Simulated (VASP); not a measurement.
Here is the system:

```yaml
crystal:
  lattice:
    - [2.82931, 0.00000, 0.00000]
    - [0.00000, 2.78428, 0.00000]
    - [0.00000, 0.00000, 3.96764]
  atoms:
    - { symbol: Ti, position: [0.00000, 0.00000, 0.00000] }
    - { symbol: Al, position: [0.52424, 0.50000, 0.50000] }
```

Method: PBE GGA, VASP's PBE PAW potentials (set 64) (plane waves; VASP). Settings: 400 eV cut-off, 12×12×8 Γ-centred mesh, first-order Methfessel-Paxton smearing of 0.10 eV, potentials Ti_sv Al.

**Question.** Which forces act on the atoms, in eV/Å?

**Answer.** 
```json
[
 {"atom": "Ti1", "Fx": "0.349", "Fy": "0.000", "Fz": "0.000"},
 {"atom": "Al2", "Fx": "-0.349", "Fy": "0.000", "Fz": "0.000"}
]
```

**Question.** Give the stress tensor in GPa (positive for a compressed cell).

**Answer.** 
```
2.52  0.00  0.00
0.00  5.15  0.00
0.00  0.00  5.41
```
The pressure is its mean diagonal, 4.36 GPa.

The compound is TiAl in the L1_0 structure. The cell was not relaxed at this level, atoms are displaced from their ideal sites. The electron count is odd and the run is not spin-polarised, which forces a metal.
